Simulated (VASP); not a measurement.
Write the native input for VASP 6.6.1 that does the following.

```yaml
Task: single point
Functional: PBE
Potentials_or_basis: VASP PAW PBE potentials, release 64 (As, Sb, Ga_d)
Cutoff: 520 eV
k_mesh: 6 × 6 × 6
Occupations: fermi-dirac, width 0.02 eV
Spin: no spin polarisation
Dipole_correction: no
Further_INCAR_settings: ALGO = Fast; EDIFF = 1e-07; NBANDS = 26
```

The structure of Ga2SbAs lies in POSCAR:

```
Ga2SbAs
1.0
    2.1190124952      1.2234124345      6.9093788649
   -2.1190124952      1.2234124345      6.9093788649
    0.0000000000     -2.4468248691      6.9093788649
As Sb Ga
1 1 2
Direct
    0.0000599565      0.0000599565      0.0000599565
    0.5000918679      0.5000918679      0.5000918679
    0.6298486712      0.6298486712      0.6298486712
    0.1199995045      0.1199995045      0.1199995045
```

The cell was built by a generator and needn't be a form met in nature.

The input as run:

INCAR

```
SYSTEM = Ga2SbAs
PREC = Accurate
ENCUT = 520
EDIFF = 1E-7
ISMEAR = -1
SIGMA = 0.02
LREAL = .FALSE.
LASPH = .TRUE.
NELM = 100
ALGO = Fast
ISIF = 2
LWAVE = .FALSE.
LCHARG = .FALSE.
GGA = PE
NBANDS = 26
```

KPOINTS

```
regular mesh
0
G
  6 6 6
  0 0 0
```

Potentials or basis: VASP PAW PBE potentials, release 64 (As, Sb, Ga_d).

Run with:

```bash
$ cat potpaw_PBE.64/As/POTCAR potpaw_PBE.64/Sb/POTCAR potpaw_PBE.64/Ga_d/POTCAR > POTCAR
$ mpirun -np 1 vasp_std > vasp.out
```

Results of the run:

| Quantity | Value |
| --- | --- |
| Pressure | 0.1 GPa |
| Largest force | 0.003 eV/Å |
| Band gap on the k mesh | none (metal or under the smearing width) |

Run time: 2.2 min on 1 thread of Intel(R) Xeon(R) 6975P-C (Granite Rapids), with other jobs on the host, peak memory 0.48 GiB.
